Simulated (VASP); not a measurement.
**Input and output of a VASP r²SCAN single-point calculation on MgSe (distorted zincblende)**

INCAR

```
METAGGA = R2SCAN
ISMEAR = -1
EDIFF = 1E-7
ISIF = 2
PREC = Accurate
LREAL = .FALSE.
NSW = 0
ALGO = Normal
LASPH = .TRUE.
IBRION = -1
LCHARG = .FALSE.
LWAVE = .FALSE.
NBANDS = 11
SIGMA = 0.02
NELM = 120
ENCUT = 520
```

KPOINTS

```
KPOINTS created by Atomic Simulation Environment
0
Gamma
6 6 6
0 0 0
```

POSCAR

```
Mg Se
 1.0000000000000000
     0.0639000000000000    2.9456000000000002    2.9582000000000002
     3.1282999999999999   -0.0353000000000000    3.0573999999999999
     3.0331999999999999    2.9497000000000000    0.0598000000000000
 Mg  Se
   1   1
Cartesian
  2.9725359700000000  2.7793566400000000  0.1744881400000000
  1.5149766599999999  1.4510486900000001  1.4613249799999999
```

VASP ran with the recommended PBE PAW datasets (8 valence electrons in the cell).

OSZICAR

```
N       E                     dE             d eps       ncg     rms          rms(c)
DAV:   1     0.119512276214E+02    0.11951E+02   -0.32153E+03  2480   0.571E+02
DAV:   2    -0.206791744800E+02   -0.32630E+02   -0.31246E+02  3007   0.965E+01
DAV:   3    -0.226930308808E+02   -0.20139E+01   -0.20106E+01  3071   0.267E+01
DAV:   4    -0.227065566033E+02   -0.13526E-01   -0.13525E-01  2876   0.263E+00
DAV:   5    -0.227066849981E+02   -0.12839E-03   -0.12839E-03  2967   0.250E-01    0.341E+00
DAV:   6    -0.211616509257E+02    0.15450E+01   -0.10748E+00  2608   0.473E+00    0.233E+00
DAV:   7    -0.211687767437E+02   -0.71258E-02   -0.28858E-01  2788   0.239E+00    0.113E+00
DAV:   8    -0.211797066255E+02   -0.10930E-01   -0.11639E-02  2914   0.738E-01    0.128E-01
DAV:   9    -0.211798366197E+02   -0.12999E-03   -0.11535E-03  2952   0.146E-01    0.784E-02
DAV:  10    -0.211799659911E+02   -0.12937E-03   -0.16782E-04  2842   0.106E-01    0.365E-02
DAV:  11    -0.211799678273E+02   -0.18362E-05   -0.23552E-06  2901   0.114E-02    0.598E-03
DAV:  12    -0.211799681091E+02   -0.28178E-06   -0.63139E-07  2875   0.442E-03    0.309E-03
DAV:  13    -0.211799681821E+02   -0.72981E-07   -0.11656E-07  2797   0.266E-03
   1 F= -.21179968E+02 E0= -.21179968E+02  d E =-.298399E-11
```

From OUTCAR

```
k-points           NKPTS =    112   k-points in BZ     NKDIM =    112   number of bands    NBANDS=     11

   NELECT =       8.0000    total number of electrons

   dimension x,y,z NGX =    32 NGY =   36 NGZ =   32
   dimension x,y,z NGXF=    64 NGYF=   72 NGZF=   64

  energy-cutoff  :      520.00
  volume of cell :       53.80
      direct lattice vectors                 reciprocal lattice vectors
     0.063900000  2.945600000  2.958200000    -0.167658864  0.168887602  0.173496748
     3.128300000 -0.035300000  3.057400000     0.158907132 -0.166701058  0.162558471
     3.033200000  2.949700000  0.059800000     0.169327515  0.168369709 -0.171310203

 k-points in reciprocal lattice and weights: KPOINTS created by Atomic Simulation Env
   0.00000000  0.00000000  0.00000000       0.005
   0.16666667  0.00000000 -0.00000000       0.009
   0.33333333 -0.00000000 -0.00000000       0.009
   0.50000000  0.00000000 -0.00000000       0.005
   0.00000000  0.16666667  0.00000000       0.009
   0.16666667  0.16666667 -0.00000000       0.009
   0.33333333  0.16666667 -0.00000000       0.009
   0.50000000  0.16666667  0.00000000       0.009
   ...

 E-fermi :   0.8048

 k-point     1 :       0.0000    0.0000    0.0000
  band No.  band energies     occupation
      1     -11.7428      2.00000
      2      -0.0719      2.00000
      3       0.2697      2.00000
      4       0.3826      2.00000
      5       3.4159      0.00000
      6       7.5978      0.00000
      7       7.9734      0.00000
      8       8.3855      0.00000
      9      10.9046      0.00000
     10      11.4473      0.00000
     11      12.5111      0.00000

 k-point     2 :       0.1667    0.0000   -0.0000
  band No.  band energies     occupation
      1     -11.6105      2.00000
      2      -0.8694      2.00000
      3      -0.1207      2.00000
      4       0.2455      2.00000
      5       4.4228      0.00000
      6       7.7081      0.00000
      7       7.8576      0.00000
      8       8.6804      0.00000
      9      10.1976      0.00000
     10      10.5471      0.00000
     11      12.1829      0.00000

 k-point     3 :       0.3333   -0.0000   -0.0000
  band No.  band energies     occupation
      1     -11.3198      2.00000
      2      -2.3046      2.00000
      3      -0.3450      2.00000
      4       0.0786      2.00000
      5       4.9713      0.00000
      6       7.4110      0.00000
      7       8.3734      0.00000
      8       8.5579      0.00000
      9      11.1444      0.00000
     10      11.3336      0.00000
     11      11.7637      0.00000

 k-point     4 :       0.5000    0.0000   -0.0000
  band No.  band energies     occupation
      1     -11.1580      2.00000
      2      -2.8949      2.00000
      3      -0.4431      2.00000
      4       0.0044      2.00000
      5       4.8997      0.00000
      6       7.1229      0.00000
      7       8.1324      0.00000
      8       8.9042      0.00000
      9      12.3481      0.00000
     10      13.4375      0.00000
     11      14.0661      0.00000

 k-point     5 :       0.0000    0.1667    0.0000
  band No.  band energies     occupation
      1     -11.6345      2.00000
      2      -0.7573      2.00000
      3      -0.1437      2.00000
      4       0.2177      2.00000
      5       4.4860      0.00000
      6       7.5513      0.00000
      7       8.0296      0.00000
      8       8.5119      0.00000
      9      10.5625      0.00000
     10      10.8999      0.00000
     11      12.1984      0.00000

 k-point     6 :       0.1667    0.1667   -0.0000
  band No.  band energies     occupation
      1     -11.5750      2.00000
      2      -0.8958      2.00000
      3      -0.2836      2.00000
      4       0.0337      2.00000
      5       4.8367      0.00000
      6       6.9769      0.00000
      7       8.5950      0.00000
      8       8.9453      0.00000
      9       9.1172      0.00000
     10      11.4563      0.00000
     11      13.7629      0.00000

 k-point     7 :       0.3333    0.1667   -0.0000
  band No.  band energies     occupation
      1     -11.3267      2.00000
      2      -2.0216      2.00000
      3      -0.5539      2.00000
      4      -0.1344      2.00000
      5       5.4006      0.00000
      6       6.8096      0.00000
      7       7.8402      0.00000
      8       9.1748      0.00000
      9      10.4779      0.00000
     10      12.0815      0.00000
     11      13.0540      0.00000

 k-point     8 :       0.5000    0.1667    0.0000
  band No.  band energies     occupation
      1     -11.1223      2.00000
      2      -2.7011      2.00000
      3      -0.6374      2.00000
      4      -0.5134      2.00000
      5       5.4561      0.00000
      6       6.7706      0.00000
      7       8.5495      0.00000
      8       8.9626      0.00000
      9      11.4425      0.00000
     10      13.7244      0.00000
     11      14.1560      0.00000

 k-point     9 :      -0.3333    0.1667    0.0000
  band No.  band energies     occupation
      1     -11.1954      2.00000
      2      -2.4104      2.00000
      3      -0.8033      2.00000
      4      -0.3927      2.00000
      5       5.7884      0.00000
      6       6.8341      0.00000
      7       8.5152      0.00000
      8       8.8824      0.00000
      9      11.0102      0.00000
     10      12.5286      0.00000
     11      13.5587      0.00000

 k-point    10 :      -0.1667    0.1667    0.0000
  band No.  band energies     occupation
      1     -11.4576      2.00000
      2      -1.4564      2.00000
      3      -0.5472      2.00000
      4      -0.0990      2.00000
      5       5.5613      0.00000
      6       7.3412      0.00000
      7       7.8047      0.00000
      8       8.7313      0.00000
      9       9.5903      0.00000
     10      11.8354      0.00000
     11      13.6470      0.00000

 k-point    11 :       0.0000    0.3333   -0.0000
  band No.  band energies     occupation
      1     -11.3996      2.00000
      2      -2.1531      2.00000
      3      -0.3040      2.00000
      4       0.0975      2.00000
      5       5.1462      0.00000
      6       7.8138      0.00000
      7       8.1923      0.00000
      8       8.4010      0.00000
      9      11.3615      0.00000
     10      11.7059      0.00000
     11      11.8603      0.00000

 k-point    12 :       0.1667    0.3333   -0.0000
  band No.  band energies     occupation
      1     -11.3806      2.00000
      2      -1.7832      2.00000
      3      -0.5494      2.00000
      4      -0.3231      2.00000
      5       5.5953      0.00000
      6       7.0951      0.00000
      7       7.9424      0.00000
      8       9.0400      0.00000
      9      10.4734      0.00000
     10      12.4410      0.00000
     11      13.2680      0.00000

 k-point    13 :       0.3333    0.3333   -0.0000
  band No.  band energies     occupation
      1     -11.2088      2.00000
      2      -2.1507      2.00000
      3      -0.7961      2.00000
      4      -0.5261      2.00000
      5       4.8410      0.00000
      6       6.0364      0.00000
      7       9.4164      0.00000
      8      10.4019      0.00000
      9      10.8496      0.00000
     10      12.7385      0.00000
     11      15.4907      0.00000

 k-point    14 :       0.5000    0.3333   -0.0000
  band No.  band energies     occupation
      1     -11.0469      2.00000
      2      -2.5224      2.00000
      3      -0.9772      2.00000
      4      -0.8707      2.00000
      5       4.6886      0.00000
      6       6.4094      0.00000
      7       9.3246      0.00000
      8      10.5156      0.00000
      9      12.1046      0.00000
     10      14.1418      0.00000
     11      14.8050      0.00000

 k-point    15 :      -0.3333    0.3333   -0.0000
  band No.  band energies     occupation
      1     -11.0713      2.00000
      2      -2.1732      2.00000
      3      -1.6768      2.00000
      4      -0.6647      2.00000
      5       5.3152      0.00000
      6       7.6294      0.00000
      7       9.1092      0.00000
      8       9.7532      0.00000
      9      10.6913      0.00000
     10      11.6126      0.00000
     11      15.7450      0.00000

 k-point    16 :      -0.1667    0.3333    0.0000
  band No.  band energies     occupation
      1     -11.2517      2.00000
      2      -2.2729      2.00000
      3      -0.9057      2.00000
      4      -0.2847      2.00000
      5       6.0207      0.00000
      6       7.0501      0.00000
      7       8.3433      0.00000
      8       8.6799      0.00000
      9      10.9320      0.00000
     10      13.0211      0.00000
     11      13.4938      0.00000

 ...

  Total        0.2710136      0.2073716      0.1640784      1.1671658     -0.5542621     -1.6324959
  in kB        8.0704254      6.1752517      4.8860382     34.7566495    -16.5051900    -48.6135629
  external PRESSURE =       6.3772384 kB  Pullay stress =       0.0000000 kB

 POSITION                                       TOTAL-FORCE (eV/Angst)
 -----------------------------------------------------------------------------------
      2.97254      2.77936      0.17449         0.688176      1.116522     -0.974955
      1.51498      1.45105      1.46132        -0.688176     -1.116522      0.974955
 -----------------------------------------------------------------------------------
    total drift:                                0.001963      0.002150     -0.003495

  FREE ENERGIE OF THE ION-ELECTRON SYSTEM (eV)
  ---------------------------------------------------
  free  energy   TOTEN  =       -21.1799681821 eV

  energy  without entropy=      -21.1799681821  energy(sigma->0) =      -21.17996818
```

```yaml
gap_between_bands_v_and_c_on_the_k_mesh: 3.03 eV
least_direct_gap_on_the_k_mesh: 3.03 eV
pressure: 0.6 GPa
largest_force: 1.63 eV/Å
```

Band v is the last that the valence electrons fill when counted band by band, and c is the next.
